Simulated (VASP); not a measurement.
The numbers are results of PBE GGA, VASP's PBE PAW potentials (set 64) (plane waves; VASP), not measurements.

The input files of a VASP run:

POSCAR:
```
TiC(110) slab
1
    3.0647598429     0.0000000000     0.0000000000
    0.0000000000     4.3342254485     0.0000000000
    0.0000000000     0.0000000000    24.2089183421
Ti C
6 6
Direct
  0.0000000000   0.0000000000   0.3481681363
  0.5000000000   0.5000000000   0.4031222521
  0.0000000000   0.0000000000   0.4705805161
  0.5000000000   0.5000000000   0.5294194839
  0.0000000000   0.0000000000   0.5968777479
  0.5000000000   0.5000000000   0.6518318637
  0.5000000000   0.0000000000   0.4028393352
  0.0000000000   0.5000000000   0.3431871266
  0.5000000000   0.0000000000   0.5306995431
  0.0000000000   0.5000000000   0.4693004569
  0.5000000000   0.0000000000   0.6568128734
  0.0000000000   0.5000000000   0.5971606648
```

### INCAR
```
SYSTEM = TiC(110) slab
PREC = Normal
ENCUT = 450
EDIFF = 1E-6
NELM = 100
ALGO = Normal
LREAL = .FALSE.
LASPH = .TRUE.
ISMEAR = 1
SIGMA = 0.1
GGA = PE
LMAXMIX = 4
LWAVE = .FALSE.
LCHARG = .FALSE.
NELMIN = 4
LDIPOL = .TRUE.
IDIPOL = 3
DIPOL = 0.5 0.5 0.5
LVHAR = .TRUE.
LORBIT = 11
```

KPOINTS:
```
Automatic mesh
0
gamma
 9 7 1
0 0 0
```

POTCAR, in this order: Ti_sv C (PBE.64 set). Program: vasp_std. Read from the step before: WAVECAR.

The run wrote:

### OUTCAR
```
 ion  position               nearest neighbor table
   1  0.000  0.000  0.348-   7 2.02   7 2.02   8 2.17   8 2.17
   2  0.500  0.500  0.403-   8 2.11   8 2.11   7 2.17   7 2.17  10 2.22  10 2.22
   3  0.000  0.000  0.471-   9 2.11   9 2.11  10 2.17  10 2.17   7 2.24   7 2.24
   4  0.500  0.500  0.529-  10 2.11  10 2.11   9 2.17   9 2.17  12 2.24  12 2.24
   5  0.000  0.000  0.597-  11 2.11  11 2.11  12 2.17  12 2.17   9 2.22   9 2.22
   6  0.500  0.500  0.652-  12 2.02  12 2.02  11 2.17  11 2.17
   7  0.500  0.000  0.403-   1 2.02   1 2.02   2 2.17   2 2.17   3 2.24   3 2.24
   8  0.000  0.500  0.343-   2 2.11   2 2.11   1 2.17   1 2.17
   9  0.500  0.000  0.531-   3 2.11   3 2.11   4 2.17   4 2.17   5 2.22   5 2.22
  10  0.000  0.500  0.469-   4 2.11   4 2.11   3 2.17   3 2.17   2 2.22   2 2.22
  11  0.500  0.000  0.657-   5 2.11   5 2.11   6 2.17   6 2.17
  12  0.000  0.500  0.597-   6 2.02   6 2.02   5 2.17   5 2.17   4 2.24   4 2.24
  LATTYP: Found a simple orthorhombic cell.
 ALAT       =     3.0647598429
 B/A-ratio  =     1.4142137298
 C/A-ratio  =     7.8991241021
 Subroutine PRICEL returns:
 Original cell was already a primitive cell.
 Subroutine GETGRP returns: Found  8 space group operations
The static configuration has the point symmetry C_2v.
 The point group associated with its full space group is D_2h.
The dynamic configuration has the point symmetry C_2v.
 Subroutine INISYM returns: Found  8 space group operations
 Subroutine IBZKPT returns following result:
 Found     20 irreducible k-points:

 Following reciprocal coordinates:
            Coordinates               Weight
  0.000000  0.000000  0.000000      1.000000
  0.111111  0.000000  0.000000      2.000000
  0.222222  0.000000  0.000000      2.000000
  0.333333  0.000000  0.000000      2.000000
  0.444444  0.000000  0.000000      2.000000
  0.000000  0.142857  0.000000      2.000000
  0.111111  0.142857  0.000000      4.000000
  0.222222  0.142857  0.000000      4.000000
  0.333333  0.142857  0.000000      4.000000
  0.444444  0.142857  0.000000      4.000000
  0.000000  0.285714  0.000000      2.000000
...
```

**OSZICAR**
```
       N       E                     dE             d eps       ncg     rms          rms(c)
DAV:   1    -0.106303973968E+03   -0.10630E+03   -0.47696E-05  3047   0.652E-02    0.156E-02
DAV:   2    -0.106303982787E+03   -0.88186E-05   -0.19456E-04  3136   0.133E-01    0.246E-02
DAV:   3    -0.106303965269E+03    0.17518E-04   -0.69207E-05  3100   0.807E-02    0.283E-03
DAV:   4    -0.106303965467E+03   -0.19758E-06   -0.35712E-06  2254   0.980E-03
   1 F= -.10630397E+03 E0= -.10630329E+03  d E =-.201317E-02
```

### OUTCAR
```
------------------------ aborting loop because EDIFF is reached ----------------------------------------
  FORCE on cell =-STRESS in cart. coord.  units (eV):
  Direction    XX          YY          ZZ          XY          YZ          ZX
  --------------------------------------------------------------------------------------
  Total        6.5391853     -7.8442368     -0.5246209      0.0000000      0.0000000      0.0000000
  in kB       32.5799862    -39.0821049     -2.6138029      0.0000000      0.0000000      0.0000000
  external PRESSURE =      -3.0386405 kB  Pullay stress =       0.0000000 kB
  volume of cell :      321.58
      direct lattice vectors                 reciprocal lattice vectors
     3.064759843  0.000000000  0.000000000     0.326289840  0.000000000  0.000000000
     0.000000000  4.334225448  0.000000000     0.000000000  0.230721731  0.000000000
     0.000000000  0.000000000 24.208918342     0.000000000  0.000000000  0.041307091
 POSITION                                       TOTAL-FORCE (eV/Angst)
 -----------------------------------------------------------------------------------
      0.00000      0.00000      8.42877         0.000000      0.000000      0.018980
      1.53238      2.16711      9.75915         0.000000      0.000000     -0.009800
      0.00000      0.00000     11.39225         0.000000      0.000000      0.009699
      1.53238      2.16711     12.81667         0.000000      0.000000     -0.009699
      0.00000      0.00000     14.44976         0.000000      0.000000      0.009800
      1.53238      2.16711     15.78014         0.000000      0.000000     -0.018980
      1.53238      0.00000      9.75230         0.000000      0.000000     -0.015368
      0.00000      2.16711      8.30819         0.000000      0.000000      0.010933
      1.53238      0.00000     12.84766         0.000000      0.000000      0.016804
      0.00000      2.16711     11.36126         0.000000      0.000000     -0.016804
      1.53238      0.00000     15.90073         0.000000      0.000000     -0.010933
      0.00000      2.16711     14.45661         0.000000      0.000000      0.015368
 -----------------------------------------------------------------------------------
    total drift:                                0.000000      0.000000     -0.000000
  FREE ENERGIE OF THE ION-ELECTRON SYSTEM (eV)
  ---------------------------------------------------
  free  energy   TOTEN  =      -106.3039654669 eV

  energy  without entropy=     -106.3019522929  energy(sigma->0) =     -106.30329441

 total charge

# of ion       s       p       d       tot
------------------------------------------
    1        2.208   6.180   2.012  10.400
    2        2.203   6.244   1.966  10.413
    3        2.198   6.245   1.952  10.396
    4        2.198   6.245   1.952  10.396
    5        2.203   6.244   1.966  10.413
    6        2.208   6.180   2.012  10.400
    7        0.900   1.538   0.000   2.438
    8        0.920   1.392   0.000   2.312
    9        0.899   1.505   0.000   2.404
   10        0.899   1.505   0.000   2.404
   11        0.920   1.392   0.000   2.312
   12        0.900   1.538   0.000   2.438
--------------------------------------------------
tot         18.658  46.209  11.859  76.727
```
(Selected blocks of OUTCAR.)

At this cut-off the stress carries a Pulay error, which pulls relaxed volumes low.

The cell is a thin slab with vacuum, built from TiC (rock salt): (110) face.
